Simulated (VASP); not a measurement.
Consider the following.

```
Pd
1.0
    2.78367     0.00000     0.00000
   -1.39183     2.41073     0.00000
    0.00000     0.00000     4.62889
Pd
2
Direct
  0.66667   0.33333   0.75000
  0.33333   0.66667   0.25000
```

Calculation: r2SCAN meta-GGA, VASP's PBE PAW potentials (set 64) (plane waves; VASP). Run with 400 eV cut-off, 14×14×7 Γ-centred mesh, first-order Methfessel-Paxton smearing of 0.10 eV, potentials Pd.

Energy and stress use the plane-wave basis of the starting cell. The run has a spin-polarised start.

Q: The ions, cell shape and volume are relaxed. Predict the relaxed structure.

A: 
```
Pd
1.0
    2.75052     0.00000     0.00000
   -1.37526     2.38202     0.00000
    0.00000     0.00000     4.59862
Pd
2
Direct
  0.66667   0.33333   0.75000
  0.33333   0.66667   0.25000
```
Space group P6_3/mmc (194), at a tolerance of 0.03 Å. The cell ends with 0.91 μB, on the sites 0.46 0.46 μB.

Q: How do energy and volume change from the first to the last step?

A: The energy (σ→0) changes by -8.0 meV/atom and the volume by -3.0 %, in 6 ionic steps.

```json
[
 {"step": "1", "E(σ→0) (eV)": "-45.8402", "max force (eV/Å)": "0.000", "pressure (GPa)": "-5.18", "volume (Å³)": "31.06"},
 {"step": "2", "E(σ→0) (eV)": "-45.8213", "max force (eV/Å)": "0.000", "pressure (GPa)": "9.15", "volume (Å³)": "28.86"},
 {"step": "3", "E(σ→0) (eV)": "-45.8560", "max force (eV/Å)": "0.000", "pressure (GPa)": "-0.03", "volume (Å³)": "30.14"},
 {"step": "4", "E(σ→0) (eV)": "-45.8560", "max force (eV/Å)": "0.000", "pressure (GPa)": "0.10", "volume (Å³)": "30.12"},
 {"step": "5", "E(σ→0) (eV)": "-45.8561", "max force (eV/Å)": "0.000", "pressure (GPa)": "0.09", "volume (Å³)": "30.13"},
 {"step": "6", "E(σ→0) (eV)": "-45.8561", "max force (eV/Å)": "0.000", "pressure (GPa)": "0.09", "volume (Å³)": "30.13"}
]
```

The structure comes from a computed database's Pd entry (P6_3/mmc); how it stands against other phases isn't given here. This run relaxes it. Symmetry was kept, so distortions that lower it aren't found.
